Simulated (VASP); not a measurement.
# NaCuCl2 (alpha-NaFeO2 type (invented)) (R-3m) in VASP: notebook

Runs on NaCuCl2 (alpha-NaFeO2 type (invented)). Level: PBEsol. Tasks: single point, relaxation of cell and atoms.

Everything below comes from runs of VASP 6.6.1. Logs are shortened: lines on timing, memory, paths and dates and some standing lists are left out, and cuts for length are marked.

### 1 The cell of the first run

Symmetry: R-3m, No. 166, trigonal system. Conventional cell: a = 3.752 Å, b = 3.752 Å, c = 18.112 Å, α = 90.00°, β = 90.00°, γ = 120.00°. Within 3.8 Å of Na (site symmetry -3m) lie 6 Cl at 2.76 Å and 6 Cu at 3.72 Å and 6 Na at 3.75 Å. Cu (site symmetry -3m) has 6 Cl at 2.53 Å within 3.3 Å. Within 3.5 Å of Cl (site symmetry 3m) lie 3 Cu at 2.53 Å and 3 Na at 2.76 Å and 3 Cl at 3.40 Å.

### 2 Single point, PBEsol

INCAR reads:

```
SYSTEM = NaCuCl2
PREC = Accurate
ENCUT = 520
EDIFF = 1E-6
ISMEAR = 0
SIGMA = 0.02
LREAL = .False.
LASPH = .True.
NELM = 100
ALGO = Normal
ISIF = 2
LWAVE = .False.
LCHARG = .False.
GGA = PS
NBANDS = 24
```

KPOINTS reads:

```
Automatic mesh
0
Gamma
  9 9 9
  0 0 0
```

POSCAR reads:

```
NaCuCl2
1.0
    1.8761565768      1.0831996657      6.0374729318
   -1.8761565768      1.0831996657      6.0374729318
    0.0000000000     -2.1663988483      6.0374730185
Na Cu Cl
1 1 2
Direct
    1.0000000000      0.0000000000      0.0000000000
    0.5000000000      0.5000000000      0.5000000000
    0.2391473185      0.2391473185      0.2391473185
    0.7608526815      0.7608526815      0.7608526815
```

Potentials or basis: VASP PAW PBE potentials, release 64 (Na_pv, Cu, Cl).

Run with:

```
$ cat potpaw_PBE.64/Na_pv/POTCAR potpaw_PBE.64/Cu/POTCAR potpaw_PBE.64/Cl/POTCAR > POTCAR
$ mpirun -np 1 vasp_std > vasp.out
```

OUTCAR:

```text
SYSTEM = NaCuCl2
   PREC = Accurate
   ENCUT = 520
   EDIFF = 1E-6
   ISMEAR = 0
   LREAL = .False.
   LASPH = .True.
   NELM = 100
   ISIF = 2
   GGA = PS

 ion  position               nearest neighbor table
   1  0.000  0.000  0.000-
   2  0.500  0.500  0.500-   3 2.53   3 2.53   4 2.53   4 2.53   3 2.53   4 2.53
   3  0.239  0.239  0.239-   2 2.53   2 2.53   2 2.53
   4  0.761  0.761  0.761-   2 2.53   2 2.53   2 2.53

  LATTYP: Found a trigonal (rhomboedric) cell.
 ALAT       =     6.4143872988
 COS(alpha) =     0.8288969316

  Lattice vectors:

 A1 = (   1.8761565768,   1.0831996657,   6.0374729318)
 A2 = (  -1.8761565768,   1.0831996657,   6.0374729318)
 A3 = (   0.0000000000,  -2.1663988483,   6.0374730185)

Analysis of symmetry for initial positions (statically):
=====================================================================
 Subroutine PRICEL returns:
 Original cell was already a primitive cell.

 Routine SETGRP: Setting up the symmetry group for a
 trigonal (rhombohedral) supercell.

 Subroutine GETGRP returns: Found 12 space group operations
 (whereof 12 operations were pure point group operations)
 out of a pool of 12 trial point group operations.

The static configuration has the point symmetry D_3d.

Analysis of symmetry for dynamics (positions and initial velocities):
=====================================================================
 Subroutine PRICEL returns:
 Original cell was already a primitive cell.

 Routine SETGRP: Setting up the symmetry group for a
 trigonal (rhombohedral) supercell.

 Subroutine GETGRP returns: Found 12 space group operations
 (whereof 12 operations were pure point group operations)
 out of a pool of 12 trial point group operations.

The dynamic configuration has the point symmetry D_3d.

 Subroutine INISYM returns: Found 12 space group operations
 (whereof 12 operations are pure point group operations),
 and found     1 'primitive' translations

----------------------------------------------------------------------------------------

                                     Primitive cell

  volume of cell :      73.6180

  direct lattice vectors                    reciprocal lattice vectors
     1.876156577  1.083199666  6.037472932     0.266502277  0.153865163  0.055210733
    -1.876156577  1.083199666  6.037472932    -0.266502277  0.153865163  0.055210733
     0.000000000 -2.166398848  6.037473019     0.000000000 -0.307730321  0.055210745

  length of vectors
     6.414387299  6.414387299  6.414387299     0.312643850  0.312643850  0.312643850

  position of ions in fractional coordinates (direct lattice)
     0.000000000  0.000000000  0.000000000
     0.500000000  0.500000000  0.500000000
     0.239147319  0.239147319  0.239147319
     0.760852681  0.760852681  0.760852681

  ion indices of the primitive-cell ions
   primitive index   ion index
                 1           1
                 2           2
                 3           3
                 4           4

----------------------------------------------------------------------------------------

 KPOINTS: Automatic mesh

Automatic generation of k-mesh.
 Grid dimensions read from file:
 generate k-points for:    9    9    9

 Generating k-lattice:

  Cartesian coordinates                     Fractional coordinates (reciprocal lattice)
     0.029611364  0.017096129  0.006134526     0.111111111  0.000000000  0.000000000
    -0.029611364  0.017096129  0.006134526     0.000000000  0.111111111  0.000000000
     0.000000000 -0.034192258  0.006134527     0.000000000  0.000000000  0.111111111

  Length of vectors
     0.034738206  0.034738206  0.034738206

  Shift w.r.t. Gamma in fractional coordinates (k-lattice)
     0.000000000  0.000000000  0.000000000

 Subroutine IBZKPT returns following result:
 ===========================================

 Found     85 irreducible k-points:

 Following reciprocal coordinates:
            Coordinates               Weight
  0.000000  0.000000  0.000000      1.000000
  0.111111  0.000000  0.000000      6.000000
  0.222222 -0.000000  0.000000      6.000000
  0.333333 -0.000000 -0.000000      6.000000
  0.444444 -0.000000  0.000000      6.000000
  0.111111  0.111111  0.000000      6.000000
[... 16 lines left out ...]
 -0.333333  0.333333  0.000000      6.000000
  0.444444  0.444444 -0.000000      6.000000
 [... further k-points ...]
   k-points           NKPTS =     85   k-points in BZ     NKDIM =     85   number of bands    NBANDS=     24
   number of dos      NEDOS =    301   number of ions     NIONS =      4
   total plane-waves  NPLWV = 110592
   dimension x,y,z NGX =    48 NGY =   48 NGZ =   48
   dimension x,y,z NGXF=    96 NGYF=   96 NGZF=   96
   ions per type =               1   1   2
   NGX,Y,Z   is equivalent  to a cutoff of  12.44, 12.44, 12.44 a.u.
   NGXF,Y,Z  is equivalent  to a cutoff of  24.88, 24.88, 24.88 a.u.
 SYSTEM =  NaCuCl2
[... 41 lines left out ...]
 Gauss-broadening in eV      SIGMA  =   0.02
  energy-cutoff  :      520.00
  volume of cell :       73.62
 maximum number of plane-waves:      1999
   NGX = 23   NGY = 23   NGZ = 23

 number of electron      31.9999995 magnetization

 Free energy of the ion-electron system (eV)
  ---------------------------------------------------
  ext. energy  EPLUGINS =         0.00000000
  ---------------------------------------------------
  free energy    TOTEN  =       -13.64321922 eV

  energy without entropy =      -13.64321922  energy(sigma->0) =      -13.64321922

 E-fermi :   4.0007     XC(G=0):  -9.7020

 val. band max:        3.8660016555   @ k =   0.4444   0.4444   0.4444
 cond. band min:       5.3396655157   @ k =   0.0000   0.0000   0.0000
 fundamental gap:      1.4736638602
 Fermi energy:         4.0007137115

 k-point     1 :       0.0000    0.0000    0.0000
  band No.  band energies     occupation
      1     -19.7388      2.00000
      2     -19.7287      2.00000
      3     -19.7287      2.00000
      4     -12.5251      2.00000
      5     -11.7287      2.00000
      6      -2.2149      2.00000
[... 16 lines left out ...]
     23      12.7488      0.00000
     24      13.9143      0.00000

 k-point     2 :       0.1111    0.0000    0.0000
  band No.  band energies     occupation
      1     -19.7374      2.00000
      2     -19.7333      2.00000
      3     -19.7296      2.00000
      4     -12.4621      2.00000
      5     -11.7164      2.00000
      6      -2.1103      2.00000
[... 16 lines left out ...]
     23      12.8737      0.00000
     24      14.0017      0.00000

 k-point     3 :       0.2222   -0.0000    0.0000
  band No.  band energies     occupation
      1     -19.7448      2.00000
      2     -19.7336      2.00000
      3     -19.7319      2.00000
      4     -12.2930      2.00000
      5     -11.6885      2.00000
      6      -1.8530      2.00000
[... 16 lines left out ...]
     23      12.7969      0.00000
     24      13.1615      0.00000

 k-point     4 :       0.3333   -0.0000   -0.0000
  band No.  band energies     occupation
      1     -19.7577      2.00000
      2     -19.7346      2.00000
      3     -19.7294      2.00000
      4     -12.0731      2.00000
      5     -11.6719      2.00000
      6      -1.8254      2.00000
[... 16 lines left out ...]
     23      12.1561      0.00000
     24      13.5744      0.00000

 k-point     5 :       0.4444   -0.0000    0.0000
  band No.  band energies     occupation
      1     -19.7660      2.00000
      2     -19.7363      2.00000
      3     -19.7267      2.00000
      4     -11.8848      2.00000
      5     -11.6980      2.00000
      6      -2.1395      2.00000
[... 451 lines left out ...]
 k-point    22 :      -0.4444    0.3333    0.0000
  band No.  band energies     occupation
      1     -19.7607      2.00000
      2     -19.7459      2.00000
      3     -19.7257      2.00000
      4     -11.8152      2.00000
      5     -11.6912      2.00000
      6      -2.1197      2.00000
[... 16 lines left out ...]
     23      12.3440      0.00000
     24      13.5508      0.00000

 k-point    23 :      -0.3333    0.3333    0.0000
  band No.  band energies     occupation
      1     -19.7546      2.00000
      2     -19.7546      2.00000
      3     -19.7250      2.00000
      4     -11.7311      2.00000
      5     -11.7310      2.00000
      6      -1.9029      2.00000
[... 16 lines left out ...]
     23      12.6700      0.00000
     24      12.9414      0.00000

 k-point    24 :       0.4444    0.4444   -0.0000
  band No.  band energies     occupation
      1     -19.7660      2.00000
      2     -19.7363      2.00000
      3     -19.7268      2.00000
      4     -11.8826      2.00000
      5     -11.6957      2.00000
      6      -2.4002      2.00000
[... 16 lines left out ...]
     23      12.9899      0.00000
     24      15.5341      0.00000

 [... further k-points ...]

------------------------ aborting loop because EDIFF is reached ----------------------------------------

  FORCE on cell =-STRESS in cart. coord.  units (eV):
  Direction    XX          YY          ZZ          XY          YZ          ZX
  --------------------------------------------------------------------------------------
  -------------------------------------------------------------------------------------
  Total        0.0223326      0.0223326      0.0302679      0.0000000      0.0000000     -0.0000000
  in kB        0.4860322      0.4860322      0.6587328      0.0000000      0.0000000     -0.0000000
  external PRESSURE =       0.5435991 kB  Pullay stress =       0.0000000 kB

 VOLUME and BASIS-vectors are now :
 -----------------------------------------------------------------------------
  energy-cutoff  :      520.00
  volume of cell :       73.62
      direct lattice vectors                 reciprocal lattice vectors
     1.876156577  1.083199666  6.037472932     0.266502277  0.153865163  0.055210733
    -1.876156577  1.083199666  6.037472932    -0.266502277  0.153865163  0.055210733
     0.000000000 -2.166398848  6.037473019     0.000000000 -0.307730321  0.055210745

 POSITION                                       TOTAL-FORCE (eV/Angst)
 -----------------------------------------------------------------------------------
      0.00000      0.00000      0.00000        -0.000000      0.000000      0.000000
      0.00000      0.00000      9.05621         0.000000      0.000000      0.000000
      0.00000      0.00000      4.33154        -0.000000      0.000000      0.004232
      0.00000      0.00000     13.78088        -0.000000     -0.000000     -0.004232
 -----------------------------------------------------------------------------------
    total drift:                                0.000000     -0.000000     -0.000000

  FREE ENERGIE OF THE ION-ELECTRON SYSTEM (eV)
  ---------------------------------------------------
  free  energy   TOTEN  =       -13.6432192247 eV

  energy  without entropy=      -13.6432192247  energy(sigma->0) =      -13.64321922
```

Wall time 3.3 min (1 thread of AMD EPYC 9R45 (Zen 5), shared host); peak memory 0.36 GiB.

Results:

- Free energy: -13.6432 eV
- Pressure: 0.1 GPa
- Largest force: 0.004 eV/Å
- Band gap on the k mesh: 1.47 eV (least direct gap 1.52 eV)

Forces in eV/Å, atoms in the order of the input:
```
Na   0.000  0.000  0.000
Cu   0.000  0.000  0.000
Cl   0.000  0.000  0.004
Cl   0.000  0.000 -0.004
```

Levels at points of the mesh, in eV from the valence-band top:
```csv
k point,band 13,band 14,band 15,band 16,band 17,band 18,band 19,band 20
"(0.00, 0.00, 0.00)",-0.98,-0.82,-0.04,-0.04,1.47,3.65,6.89,6.89
```

Caveat: the PAW data sets were made with another functional, which shifts forces and pressure a little; an odd mesh through Γ misses points on the zone boundary, where band edges can lie.

### 3 Single point, PBEsol (strain zz of +0.005, then relaxed in part)

INCAR reads:

```
ALGO = Normal
EDIFF = 1E-7
ENCUT = 520
GGA = PS
ISIF = 2
ISMEAR = 0
LASPH = T
LCHARG = T
LELF = T
LREAL = F
LVHAR = T
LWAVE = F
NBANDS = 24
NELM = 100
PREC = Accurate
SIGMA = 0.01
```

KPOINTS reads:

```
k-points
0
Gamma
  9 9 9
```

POSCAR reads:

```
NaCuCl2
1.0
    1.8750009260      1.0825324513      6.0709532835
   -1.8750009260      1.0825324513      6.0709532835
    0.0000000000     -2.1650644167      6.0709533702
Na Cu Cl
1 1 2
Direct
    1.0000000000      0.0000000000      0.0000000000
    0.5000000000      0.5000000000      0.5000000000
    0.2390888952      0.2390888952      0.2390888952
    0.7609111048      0.7609111048      0.7609111048
```

Potentials or basis: VASP PAW PBE potentials, release 64 (Na_pv, Cu, Cl).

Run with:

```
$ cat potpaw_PBE.64/Na_pv/POTCAR potpaw_PBE.64/Cu/POTCAR potpaw_PBE.64/Cl/POTCAR > POTCAR
$ mpirun -np 1 vasp_std > vasp.out
```

It took 3.5 min on 1 thread of AMD EPYC 9R45 (Zen 5), shared host; peak memory 0.36 GiB.

Results (log left out):

* Free energy: -13.6431 eV
* Pressure: -0.1 GPa
* Band gap on the k mesh: 1.45 eV (least direct gap 1.50 eV)

Stress tensor (GPa, compression positive):
```
-0.08  0.00  0.00
 0.00 -0.08  0.00
 0.00  0.00 -0.26
```

Levels at points of the mesh, in eV from the valence-band top:
| k point | band 14 | band 15 | band 16 | band 17 | band 18 | band 19 |
| --- | --- | --- | --- | --- | --- | --- |
| (0.00, 0.00, 0.00) | -0.82 | -0.04 | -0.04 | 1.45 | 3.67 | 6.88 |

Caveat: the cell differs from its parent crystal (strain zz of +0.005, then relaxed in part); the PAW data sets were made with another functional, which shifts forces and pressure a little; an odd mesh through Γ misses points on the zone boundary, where band edges can lie.

### 4 Single point, PBEsol (strain hydro of +0.005, then relaxed in part)

INCAR reads:

```
SYSTEM = NaCuCl2
  PREC = Accurate
  ENCUT = 520
  EDIFF = 1E-7
  ISMEAR = 0
  SIGMA = 0.01
  LREAL = .FALSE.
  LASPH = .TRUE.
  NELM = 60
  ALGO = Normal
  ISIF = 2
  LWAVE = .FALSE.
  LCHARG = .FALSE.
  GGA = PS
  NBANDS = 24
```

KPOINTS reads:

```
regular mesh
0
G
  9 9 9
  0 0 0
```

POSCAR reads:

```
NaCuCl2
1.0
    1.8843759306      1.0879451127      6.0709532834
   -1.8843759306      1.0879451127      6.0709532834
    0.0000000000     -2.1758897396      6.0709533705
Na Cu Cl
1 1 2
Direct
    1.0000000000      0.0000000000      0.0000000000
    0.5000000000      0.5000000000      0.5000000000
    0.2389154606      0.2389154606      0.2389154606
    0.7610845394      0.7610845394      0.7610845394
```

Run with:

```
$ cat potpaw_PBE.64/Na_pv/POTCAR potpaw_PBE.64/Cu/POTCAR potpaw_PBE.64/Cl/POTCAR > POTCAR
$ mpirun -np 1 vasp_std > vasp.out
```

Wall time 3.1 min (1 thread of AMD EPYC 9R45 (Zen 5), shared host); peak memory 0.36 GiB.

It converged, with:

- Free energy: -13.6418 eV
- Pressure: -0.6 GPa
- Largest force: 0.003 eV/Å
- Band gap on the k mesh: 1.42 eV (least direct gap 1.46 eV)

Forces in eV/Å, atoms in the order of the input:
```
Na   0.000  0.000  0.000
Cu   0.000  0.000  0.000
Cl   0.000  0.000  0.003
Cl   0.000  0.000 -0.003
```

Levels at points of the mesh, in eV from the valence-band top:
```tsv
k point	band 13	band 14	band 15	band 16	band 17	band 18	band 19	band 20
(0.00, 0.00, 0.00)	-0.96	-0.80	-0.04	-0.04	1.42	3.65	6.83	6.88
```

Caveat: the cell differs from its parent crystal (strain hydro of +0.005, then relaxed in part); the PAW data sets were made with another functional, which shifts forces and pressure a little; an odd mesh through Γ misses points on the zone boundary, where band edges can lie.

### 5 Relaxation of cell and atoms, PBEsol

INCAR reads:

```
ALGO = Normal
EDIFF = 1E-7
EDIFFG = -0.005
ENCUT = 600
GGA = PS
IBRION = 2
ISIF = 3
ISMEAR = 0
LASPH = T
LCHARG = F
LREAL = F
LWAVE = F
NELM = 60
NSW = 100
PREC = Accurate
SIGMA = 0.02
```

KPOINTS reads:

```
k-points
0
Gamma
  9 9 9
```

POSCAR reads:

```
NaCuCl2
1.0
    1.8761565768      1.0831996657      6.0374729318
   -1.8761565768      1.0831996657      6.0374729318
    0.0000000000     -2.1663988483      6.0374730185
Na Cu Cl
1 1 2
Direct
    1.0000000000      0.0000000000      0.0000000000
    0.5000000000      0.5000000000      0.5000000000
    0.2391473185      0.2391473185      0.2391473185
    0.7608526815      0.7608526815      0.7608526815
```

Run with:

```
$ cat potpaw_PBE.64/Na_pv/POTCAR potpaw_PBE.64/Cu/POTCAR potpaw_PBE.64/Cl/POTCAR > POTCAR
$ mpirun -np 1 vasp_std > vasp.out
```

Run time: 6.6 min. Hardware: 1 thread of AMD EPYC 9R45 (Zen 5), shared host; peak memory 0.48 GiB.

Results (log left out):

| Item | Value |
| --- | --- |
| Free energy | -13.6439 eV |
| Relaxed volume | 18.43 Å³/atom |
| Relaxed cell | a = 6.417 Å, b = 6.417 Å, c = 6.417 Å, α = 34.01°, β = 34.01°, γ = 34.01° |
| Space group after relaxing (to 0.1 Å) | R-3m (No. 166) |
| Energy gained by relaxing | 0.0 meV/atom |
| Ionic steps | 2 |
| Pressure after relaxing | 0.0 GPa |
| Band gap on the k mesh | 1.47 eV (least direct gap 1.51 eV) |

Final structure:
```
CELL_PARAMETERS angstrom
1.87686 1.08361 6.04031
-1.87686 1.08361 6.04031
0.00000 -2.16721 6.04031
ATOMIC_POSITIONS crystal
Na 0.00000 0.00000 0.00000
Cu 0.50000 0.50000 0.50000
Cl 0.23916 0.23916 0.23916
Cl 0.76084 0.76084 0.76084
```

Levels at points of the mesh, in eV from the valence-band top:
| k point | band 13 | band 14 | band 15 | band 16 | band 17 | band 18 | band 19 | band 20 |
| --- | --- | --- | --- | --- | --- | --- | --- | --- |
| (0.00, 0.00, 0.00) | -0.98 | -0.82 | -0.04 | -0.04 | 1.47 | 3.65 | 6.89 | 6.89 |

Caveat: the PAW data sets were made with another functional, which shifts forces and pressure a little; an odd mesh through Γ misses points on the zone boundary, where band edges can lie.

### 6 The runs side by side

| task | cell | cutoff (eV) | smearing | gap on the mesh (eV) | pressure (GPa) |
| --- | --- | --- | --- | --- | --- |
| single point | a = 6.414 Å, angles 34.0°, 4 atoms | 520 | gaussian 0.02 eV | 1.47 | 0.1 |
| single point | a = 6.445 Å, angles 33.8°, 4 atoms | 520 | gaussian 0.01 eV | 1.45 | -0.1 |
| single point | a = 6.449 Å, angles 34.0°, 4 atoms | 520 | gaussian 0.01 eV | 1.42 | -0.6 |
| relaxation of cell and atoms | relaxed from a = 6.414 Å, angles 34.0°, 4 atoms | 600 | gaussian 0.02 eV | 1.47 | 0.0 |

Alike in all rows: level PBEsol; potentials or basis VASP PAW PBE potentials, release 64 (Na_pv, Cu, Cl); no spin polarisation; k mesh 9 × 9 × 9.

Caveats: the PAW data sets were made with another functional, which shifts forces and pressure a little; an odd mesh through Γ misses points on the zone boundary, where band edges can lie.

Total energies depend on the potentials used, so only differences within one code and one set of settings carry meaning.
